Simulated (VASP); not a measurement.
Write the native input for VASP 6.6.1 that does the following.

* Task: single point
* Functional: PBE
* Potentials or basis: VASP PAW PBE potentials, release 64 (Ti_sv, Be)
* Cutoff: 520 eV
* k mesh: 1 × 1 × 1, shifted
* Occupations: fermi-dirac, width 0.168 eV
* Spin: no spin polarisation
* Dipole correction: no
* Further INCAR settings: LREAL = Auto; ALGO = Normal; EDIFF = 1e-07; NBANDS = 95; ISYM = 0

The structure of Ti13Be3 lies in POSCAR:

```
Ti13Be3
1.0
    6.1453290000      0.1157260000     -0.0247540000
    0.1157260000      6.2830310000     -0.1349560000
   -0.0247540000     -0.1349560000      6.3427070000
Ti Be
13 3
Direct
    0.2803184055      0.2124368163      0.0674755471
    0.5848305552      0.9780735101      0.8027674594
    0.3658982518      0.2315803731      0.5591422726
    0.6084539796      0.9510098172      0.2840933927
   -0.1270506031      0.7248558632      0.0400708463
    0.3179049719      0.7536094366      0.5405933988
    0.5967298688      0.4661149081      0.3142919032
    0.8768888462      0.2624804996      0.0579815251
    0.0990905519      0.5016430506      0.3260558350
    0.5477608575      0.4684831553      0.8313551115
    0.1505037264      0.4986827670      0.8208562686
    0.8285465985      0.2085942631      0.5890853684
    0.8627413686      0.7614886341      0.6019465758
    0.2788841188      0.7902170722      0.1186201779
    0.1354809711     -0.0282869385      0.8395251750
    0.0777131823     -0.0126376011      0.3183555841
```

The input as run:

INCAR

```
SYSTEM = Ti13Be3
  ALGO = Normal
  EDIFF = 1E-7
  ENCUT = 520
  GGA = PE
  ISIF = 2
  ISMEAR = -1
  ISYM = 0
  LASPH = .True.
  LCHARG = .True.
  LELF = .True.
  LREAL = Auto
  LVHAR = .True.
  LWAVE = .False.
  NBANDS = 95
  NELM = 80
  PREC = Accurate
  SIGMA = 0.168
```

KPOINTS

```
Automatic mesh
0
Gamma
  1 1 1
  0.25 0.25 0.25
```

Potentials or basis: VASP PAW PBE potentials, release 64 (Ti_sv, Be).

Launch:

```sh
$ cat potpaw_PBE.64/Ti_sv/POTCAR potpaw_PBE.64/Be/POTCAR > POTCAR
$ mpirun -np 1 vasp_std > vasp.out
```

Results of the run:

```yaml
Pressure: 5.9 GPa
Largest_force: 2.683 eV/Å
```

Caveat: the k points lie up to 1.02 Å⁻¹ apart; the atoms stand as in a frame of molecular dynamics.

It took 2.2 min on 1 thread of Intel(R) Xeon(R) Platinum 8259CL CPU @ 2.50GHz (Skylake/Cascade Lake), with other jobs on the host, peak memory 0.32 GiB.
